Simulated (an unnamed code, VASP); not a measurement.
# Cross-check of TiAu (Ti-Au-Au-Ti stack, (100) layers) between VASP and the unnamed code, part 2 of 3

One calculation is typed for both programs; each brings its own data sets. How far apart do they land? The cell is taken from a series of runs on this material, whose earlier steps may have relaxed, scaled, displaced or heated it; both programs get it as it stands.

VASP 6.6.1 and the unnamed code.

So far: Starting point; the unnamed code: zone-centre phonons, PBEsol.

## Step 3: VASP: zone-centre phonons, PBEsol

Level of this step: PBEsol; plane waves and PAW (Ti_sv, Au) (VASP).

The same cell, functional, mesh and smearing now go to VASP, with its own data sets.

Lines of VASP's logs that name or quote its potential files are left out.

Input file INCAR:

```
SYSTEM = TiAu
PREC = Accurate
ENCUT = 500
EDIFF = 1E-08
NELM = 120
ISMEAR = 1
SIGMA = 0.2
LREAL = .FALSE.
ALGO = Normal
GGA = PS
NBANDS = 29
LASPH = .TRUE.
LORBIT = 11
LWAVE = .FALSE.
LCHARG = .FALSE.
ISIF = 2
IBRION = 8
GGA_COMPAT = .FALSE.
NELMDL = -8
KPAR = 2
```

Input file POSCAR:

```
TiAu
1.0
    2.7569083539      0.0000000000      0.0000000000
    0.0000000000      2.7569083539      0.0000000000
    0.0000000000      0.0000000000     36.0400001536
Ti Au
2 2
Direct
    1.0000000000      1.0000000000      0.1506401278
    0.5000000000      0.5000000000      0.3243876171
    0.5000000000      0.5000000000      0.2059340737
    1.0000000000      1.0000000000      0.2690936712
```

Input file KPOINTS:

```
Automatic mesh
0
Gamma
6 6 1
0 0 0
```

The projector-augmented-wave data sets are Ti_sv and Au (PBE family, release 64).

Run with:

```sh
> mpirun -np 2 vasp_std
```

Log:

```text
[banner, memory and clock lines left out]
running    2 mpi-ranks, on    1 nodes
 distrk:  each k-point on    1 cores,    2 groups
 distr:  one band on    1 cores,    1 groups

 POSCAR found type information on POSCAR TiAu
 POSCAR found :  2 types and       4 ions
|                                                                             |
|               ----> ADVICE to this user running VASP <----                  |
|                                                                             |
|     You enforced a specific xc type in the INCAR file but a different       |
|     [... a line on the potential file left out ...]
|     I HOPE YOU KNOW WHAT YOU ARE DOING!                                     |
|                                                                             |

 LDA part: xc-table for (Slater+PW92), standard interpolation
 POSCAR, INCAR and KPOINTS ok, starting setup
 FFT: planning ... GRIDC
 FFT: planning ... GRID_SOFT
 FFT: planning ... GRID
 WAVECAR not read
 entering main loop
       N       E                     dE             d eps       ncg     rms          rms(c)
DAV:   1     0.410984924933E+03    0.41098E+03   -0.21902E+04   708   0.134E+03
DAV:   2     0.193625496635E+02   -0.39162E+03   -0.38002E+03   702   0.364E+02
DAV:   3    -0.203237981275E+02   -0.39686E+02   -0.38052E+02   940   0.107E+02
DAV:   4    -0.260165291581E+02   -0.56927E+01   -0.56071E+01   920   0.315E+01
DAV:   5    -0.264413221823E+02   -0.42479E+00   -0.42474E+00   812   0.711E+00
DAV:   6    -0.264499284335E+02   -0.86063E-02   -0.86056E-02   872   0.131E+00
DAV:   7    -0.264502445288E+02   -0.31610E-03   -0.31609E-03   849   0.184E-01
DAV:   8    -0.264502485173E+02   -0.39885E-05   -0.39884E-05   856   0.261E-02    0.175E+01
DAV:   9    -0.238279679954E+02    0.26223E+01   -0.16581E+01   694   0.271E+01    0.133E+01
DAV:  10    -0.234359439988E+02    0.39202E+00   -0.86760E+00   878   0.178E+01    0.500E+00
DAV:  11    -0.234944156054E+02   -0.58472E-01   -0.63558E+00   776   0.186E+01    0.773E+00
DAV:  12    -0.229769169355E+02    0.51750E+00   -0.13306E+00   750   0.735E+00    0.207E+00
DAV:  13    -0.229308243459E+02    0.46093E-01   -0.29205E-01   866   0.262E+00    0.292E-01
DAV:  14    -0.229323041741E+02   -0.14798E-02   -0.20358E-02   843   0.705E-01    0.242E-01
[...]
DAV:  27    -0.229337742026E+02   -0.26206E-05   -0.67298E-08   480   0.718E-04    0.276E-04
DAV:  28    -0.229337762925E+02   -0.20899E-05   -0.66066E-08   423   0.451E-04    0.235E-04
DAV:  29    -0.229337773555E+02   -0.10630E-05   -0.43916E-08   447   0.663E-04    0.166E-04
DAV:  30    -0.229337776581E+02   -0.30258E-06   -0.47096E-09   394   0.267E-04    0.986E-05
DAV:  31    -0.229337778165E+02   -0.15837E-06   -0.31865E-09   376   0.161E-04    0.174E-05
DAV:  32    -0.229337778373E+02   -0.20801E-07   -0.11328E-10   350   0.857E-05    0.122E-05
DAV:  33    -0.229337778582E+02   -0.20918E-07   -0.10772E-10   350   0.562E-05    0.113E-05
DAV:  34    -0.229337778630E+02   -0.48512E-08    0.18165E-10   350   0.351E-05
   1 F= -.22933778E+02 E0= -.22932809E+02  d E =-.290603E-02
 Linear response reoptimize wavefunctions to high precision
DAV:   1    -0.229337778645E+02   -0.14506E-08    0.19935E-10   350   0.193E-05
DAV:   2    -0.229337778645E+02   -0.72760E-11    0.22962E-10   350   0.111E-05
 Linear response DOF=           4
 Linear response progress:
  Degree of freedom:   1/  4
       N       E                     dE             d eps       ncg     rms          rms(c)
RMM:   1    -0.490758223267E+00   -0.49076E+00    0.40535E+01   956   0.104E+02
RMM:   2    -0.470628893961E+00    0.20129E-01   -0.25971E-01  1540   0.288E+00    0.230E-01
RMM:   3    -0.469194975806E+00    0.14339E-02   -0.26836E-02  1718   0.700E-01    0.999E-02
RMM:   4    -0.469923701572E+00   -0.72873E-03   -0.83874E-03  2066   0.313E-01    0.104E-01
RMM:   5    -0.469995224496E+00   -0.71523E-04   -0.10406E-03  1972   0.118E-01    0.320E-02
RMM:   6    -0.470506215560E+00   -0.51099E-03   -0.24587E-04  2094   0.533E-02    0.843E-03
RMM:   7    -0.470793098323E+00   -0.28688E-03   -0.36970E-05  2151   0.221E-02    0.518E-03
RMM:   8    -0.470831244156E+00   -0.38146E-04   -0.10698E-05  2100   0.117E-02    0.232E-03
RMM:   9    -0.470875747203E+00   -0.44503E-04   -0.28465E-06  2190   0.588E-03    0.553E-04
RMM:  10    -0.470882376210E+00   -0.66290E-05   -0.87758E-07  2286   0.313E-03    0.274E-04
RMM:  11    -0.470877735552E+00    0.46407E-05   -0.54303E-07  2240   0.180E-03    0.219E-04
RMM:  12    -0.470877547401E+00    0.18815E-06   -0.89592E-07  2259   0.121E-03    0.712E-05
RMM:  13    -0.470878730029E+00   -0.11826E-05   -0.17248E-07  2358   0.868E-04    0.440E-05
RMM:  14    -0.470879677520E+00   -0.94749E-06   -0.43396E-07  2303   0.674E-04    0.229E-05
RMM:  15    -0.470879816246E+00   -0.13873E-06   -0.20590E-07  2361   0.563E-04    0.115E-05
RMM:  16    -0.470879649850E+00    0.16640E-06   -0.14536E-07  2347   0.493E-04    0.125E-05
RMM:  17    -0.470879640929E+00    0.89204E-08   -0.65015E-08  2383   0.449E-04    0.915E-06
 first order change of Fermi-energy  -0.15833E-02
 force on displaced ion       1 direction 1 :  -2.479   0.000   0.007
 Linear response progress:
  Degree of freedom:   2/  4
       N       E                     dE             d eps       ncg     rms          rms(c)
RMM:   1    -0.100242894268E+01   -0.10024E+01    0.11028E+01   624   0.962E+01
RMM:   2    -0.955062826812E+00    0.47366E-01   -0.25437E-01   943   0.289E+00    0.268E-01
RMM:   3    -0.955066479384E+00   -0.36526E-05   -0.34702E-02  1062   0.807E-01    0.138E-01
RMM:   4    -0.964177632062E+00   -0.91112E-02   -0.16926E-02  1151   0.455E-01    0.659E-01
RMM:   5    -0.957804326634E+00    0.63733E-02   -0.22858E-03  1114   0.264E-01    0.920E-02
RMM:   6    -0.958161897897E+00   -0.35757E-03   -0.62465E-04  1165   0.102E-01    0.462E-02
RMM:   7    -0.958717370666E+00   -0.55547E-03   -0.11832E-04  1212   0.494E-02    0.264E-02
RMM:   8    -0.959420852026E+00   -0.70348E-03   -0.37677E-05  1120   0.333E-02    0.244E-02
RMM:   9    -0.959582665229E+00   -0.16181E-03   -0.14157E-05  1198   0.186E-02    0.179E-03
RMM:  10    -0.959543825247E+00    0.38840E-04   -0.52851E-06  1319   0.866E-03    0.237E-03
RMM:  11    -0.959565265923E+00   -0.21441E-04    0.18436E-06  1296   0.413E-03    0.105E-03
RMM:  12    -0.959582269028E+00   -0.17003E-04    0.95188E-08  1324   0.218E-03    0.344E-04
RMM:  13    -0.959584030907E+00   -0.17619E-05    0.98686E-09  1370   0.131E-03    0.201E-04
RMM:  14    -0.959579705452E+00    0.43255E-05   -0.34468E-07  1330   0.856E-04    0.166E-04
[...]
RMM:  20    -0.959577903111E+00    0.80578E-07    0.50955E-08  1356   0.304E-04    0.821E-06
RMM:  21    -0.959577752541E+00    0.15057E-06   -0.76963E-08  1314   0.288E-04    0.751E-06
RMM:  22    -0.959577873394E+00   -0.12085E-06    0.24608E-09  1392   0.267E-04    0.603E-06
RMM:  23    -0.959577885572E+00   -0.12178E-07   -0.11196E-07  1421   0.252E-04    0.836E-06
RMM:  24    -0.959577856702E+00    0.28870E-07    0.77104E-08  1382   0.243E-04    0.139E-05
RMM:  25    -0.959577842515E+00    0.14187E-07   -0.13203E-07  1302   0.239E-04    0.141E-05
RMM:  26    -0.959577810096E+00    0.32420E-07    0.83402E-08  1330   0.233E-04    0.160E-05
RMM:  27    -0.959577775591E+00    0.34505E-07   -0.99035E-08  1331   0.231E-04    0.146E-05
 first order change of Fermi-energy  -0.16382E+00
 force on displaced ion       1 direction 3 :   0.000   0.000  -5.350
 Linear response progress:
  Degree of freedom:   3/  4
       N       E                     dE             d eps       ncg     rms          rms(c)
RMM:   1    -0.271014126228E+00   -0.27101E+00   -0.23250E-01  1760   0.247E+00
RMM:   2    -0.269507039181E+00    0.15071E-02   -0.16529E-02  1769   0.561E-01    0.113E-01
RMM:   3    -0.268882574599E+00    0.62446E-03   -0.12201E-03  1812   0.169E-01    0.657E-02
RMM:   4    -0.270211058957E+00   -0.13285E-02   -0.69005E-04  1873   0.167E-01    0.296E-01
RMM:   5    -0.268659837360E+00    0.15512E-02   -0.44074E-04  1777   0.103E-01    0.191E-02
RMM:   6    -0.268640992436E+00    0.18845E-04   -0.94819E-05  1972   0.371E-02    0.104E-02
RMM:   7    -0.268606627751E+00    0.34365E-04   -0.24441E-05  2032   0.193E-02    0.767E-03
RMM:   8    -0.268587692250E+00    0.18936E-04   -0.10084E-05  1952   0.107E-02    0.333E-03
RMM:   9    -0.268580241635E+00    0.74506E-05   -0.15938E-06  2102   0.552E-03    0.103E-03
RMM:  10    -0.268575108595E+00    0.51330E-05    0.10913E-06  2177   0.242E-03    0.532E-04
RMM:  11    -0.268572361554E+00    0.27470E-05    0.22030E-07  2256   0.124E-03    0.739E-04
RMM:  12    -0.268570605683E+00    0.17559E-05   -0.54452E-07  2104   0.789E-04    0.885E-05
RMM:  13    -0.268570732597E+00   -0.12691E-06    0.16977E-07  2293   0.494E-04    0.383E-05
RMM:  14    -0.268570758977E+00   -0.26379E-07   -0.12640E-07  2351   0.347E-04    0.237E-05
RMM:  15    -0.268570802980E+00   -0.44003E-07   -0.10828E-08  2371   0.268E-04    0.162E-05
RMM:  16    -0.268570884792E+00   -0.81812E-07    0.64563E-08  2354   0.230E-04    0.570E-06
RMM:  17    -0.268570903862E+00   -0.19070E-07   -0.11504E-07  2386   0.206E-04    0.443E-06
RMM:  18    -0.268570906245E+00   -0.23832E-08    0.39325E-09  2321   0.192E-04    0.293E-06
 first order change of Fermi-energy   0.62425E-03
 force on displaced ion       3 direction 1 :  -3.137   0.000  -0.005
 Linear response progress:
  Degree of freedom:   4/  4
       N       E                     dE             d eps       ncg     rms          rms(c)
RMM:   1    -0.351228483629E+00   -0.35123E+00   -0.23257E-01  1142   0.268E+00
RMM:   2    -0.348737742143E+00    0.24907E-02   -0.18057E-02  1068   0.622E-01    0.198E-01
RMM:   3    -0.351995367513E+00   -0.32576E-02   -0.31816E-03  1053   0.321E-01    0.468E-01
RMM:   4    -0.349839498617E+00    0.21559E-02   -0.24738E-03  1076   0.226E-01    0.309E-01
RMM:   5    -0.348566172861E+00    0.12733E-02   -0.73929E-04  1066   0.138E-01    0.116E-01
RMM:   6    -0.348606277935E+00   -0.40105E-04   -0.39754E-04  1054   0.104E-01    0.539E-02
RMM:   7    -0.348569029090E+00    0.37249E-04   -0.10174E-04  1079   0.563E-02    0.165E-02
RMM:   8    -0.348542916487E+00    0.26113E-04   -0.49104E-05  1239   0.274E-02    0.182E-02
RMM:   9    -0.348514515971E+00    0.28401E-04   -0.93533E-06  1197   0.137E-02    0.718E-03
RMM:  10    -0.348498623142E+00    0.15893E-04   -0.21320E-06  1265   0.707E-03    0.142E-03
RMM:  11    -0.348496593866E+00    0.20293E-05   -0.12426E-06  1360   0.319E-03    0.630E-04
RMM:  12    -0.348496502274E+00    0.91592E-07    0.34661E-07  1284   0.167E-03    0.342E-04
RMM:  13    -0.348498032747E+00   -0.15305E-05    0.22800E-07  1314   0.958E-04    0.106E-04
RMM:  14    -0.348498374949E+00   -0.34220E-06   -0.24768E-07  1367   0.591E-04    0.538E-05
RMM:  15    -0.348498815562E+00   -0.44061E-06   -0.16344E-06  1361   0.403E-04    0.399E-05
RMM:  16    -0.348498834841E+00   -0.19278E-07   -0.13150E-07  1364   0.298E-04    0.432E-05
RMM:  17    -0.348498800056E+00    0.34784E-07   -0.13993E-06  1308   0.288E-04    0.484E-05
RMM:  18    -0.348498770766E+00    0.29291E-07    0.22537E-08  1358   0.233E-04    0.127E-05
RMM:  19    -0.348498701917E+00    0.68848E-07    0.36749E-07  1358   0.214E-04    0.103E-05
RMM:  20    -0.348498698273E+00    0.36450E-08   -0.53126E-07  1359   0.195E-04    0.328E-06
RMM:  21    -0.348498706865E+00   -0.85925E-08   -0.26367E-08  1352   0.188E-04    0.414E-06
 first order change of Fermi-energy   0.24159E+00
 force on displaced ion       3 direction 3 :   0.000   0.000  -8.088
 Linear response finished
```

Hardware: 2 MPI ranks of Intel Xeon Platinum 8259CL at 2.50GHz (Skylake/Cascade Lake), shared host.

(Continued in part 3 of 3.)

[Lines on the potential files, build, host, timing and source positions are cut from VASP's logs without a mark.]

[Logs are printed without paths, hosts, clocks, repeated set-up lines and the standing remarks that a program may print on its own settings, such as how far it seeks lower states.]

[Hosts, paths, dates, database ids (printed as entryN), source tags and the programs' standing remarks are cut or masked in the printed files.]

[VASP runs that did not converge can be left out without a line of their own.]
